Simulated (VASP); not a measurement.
Computed with PW91 GGA, VASP's PBE PAW potentials (set 64) (plane waves; VASP).

VASP ran on this input.

**KPOINTS**
```
K-points
0
gamma
  8 8 8
```

**INCAR**
```
ISIF = 2
ISMEAR = 0
LMAXMIX = 4   ! l cut-off of mixed one-centre charges
GGA = 91
LASPH = .TRUE.   ! aspherical one-centre terms
EDIFF = 1E-7   ! SCF stop (eV)
LCHARG = .FALSE.
ALGO = Normal   ! blocked Davidson
PREC = Accurate
LREAL = .FALSE.   ! projection in real space or not
SYSTEM = MgSe
LWAVE = .FALSE.
ENCUT = 520   ! plane-wave cut-off (eV)
SIGMA = 0.05   ! width (eV)
NELM = 100   ! most electronic steps
```

POSCAR:
```
MgSe
1
    0.0000000000     2.7523214122     2.7523214122
    2.7523214122     0.0000000000     2.7523214122
    2.7523214122     2.7523214122     0.0000000000
Mg Se
1 1
Direct
  0.0000000000   0.0000000000   0.0000000000
  0.5000000000   0.5000000000   0.5000000000
```

POTCAR, in this order: Mg Se (PBE.64 set). Program: vasp_std.

Output of the run:

OSZICAR:
```
       N       E                     dE             d eps       ncg     rms          rms(c)
DAV:   1     0.220877717590E+02    0.22088E+02   -0.36166E+03   488   0.807E+02
DAV:   2    -0.693398906034E+01   -0.29022E+02   -0.28497E+02   632   0.988E+01
DAV:   3    -0.786951356251E+01   -0.93552E+00   -0.93552E+00   560   0.242E+01
DAV:   4    -0.787282301656E+01   -0.33095E-02   -0.33095E-02   736   0.161E+00
DAV:   5    -0.787282561601E+01   -0.25994E-05   -0.25994E-05   552   0.356E-02    0.299E+00
DAV:   6    -0.759720115271E+01    0.27562E+00   -0.60369E-01   504   0.360E+00    0.189E+00
DAV:   7    -0.755418280689E+01    0.43018E-01   -0.23587E-01   576   0.239E+00    0.949E-01
DAV:   8    -0.755354907146E+01    0.63374E-03   -0.88619E-03   512   0.694E-01    0.222E-01
DAV:   9    -0.755351169253E+01    0.37379E-04   -0.12065E-04   648   0.834E-02    0.139E-01
DAV:  10    -0.755352169070E+01   -0.99982E-05   -0.18692E-04   544   0.712E-02    0.265E-02
DAV:  11    -0.755351601508E+01    0.56756E-05   -0.23409E-05   528   0.243E-02    0.989E-03
DAV:  12    -0.755351608461E+01   -0.69532E-07   -0.15621E-06   576   0.767E-03    0.130E-03
DAV:  13    -0.755351604963E+01    0.34984E-07   -0.10082E-08   296   0.869E-04
   1 F= -.75535160E+01 E0= -.75535160E+01  d E =-.759058E-12
```

OUTCAR:
```
------------------------ aborting loop because EDIFF is reached ----------------------------------------
  FORCE on cell =-STRESS in cart. coord.  units (eV):
  Direction    XX          YY          ZZ          XY          YZ          ZX
  --------------------------------------------------------------------------------------
  Total        0.0030924      0.0030924      0.0030924     -0.0000000      0.0000000     -0.0000000
  in kB        0.1188186      0.1188186      0.1188186     -0.0000000      0.0000000     -0.0000000
  external PRESSURE =       0.1188186 kB  Pullay stress =       0.0000000 kB
  volume of cell :       41.70
      direct lattice vectors                 reciprocal lattice vectors
     0.000000000  2.752321412  2.752321412    -0.181664829  0.181664829  0.181664829
     2.752321412  0.000000000  2.752321412     0.181664829 -0.181664829  0.181664829
     2.752321412  2.752321412  0.000000000     0.181664829  0.181664829 -0.181664829
 POSITION                                       TOTAL-FORCE (eV/Angst)
 -----------------------------------------------------------------------------------
      0.00000      0.00000      0.00000        -0.000000      0.000000      0.000000
      2.75232      2.75232      2.75232         0.000000     -0.000000     -0.000000
 -----------------------------------------------------------------------------------
    total drift:                               -0.000000     -0.000000      0.000000
  FREE ENERGIE OF THE ION-ELECTRON SYSTEM (eV)
  ---------------------------------------------------
  free  energy   TOTEN  =        -7.5535160496 eV

  energy  without entropy=       -7.5535160496  energy(sigma->0) =       -7.55351605
```
(Selected blocks of OUTCAR.)

The compound is MgSe in the rock salt structure. It was relaxed first.
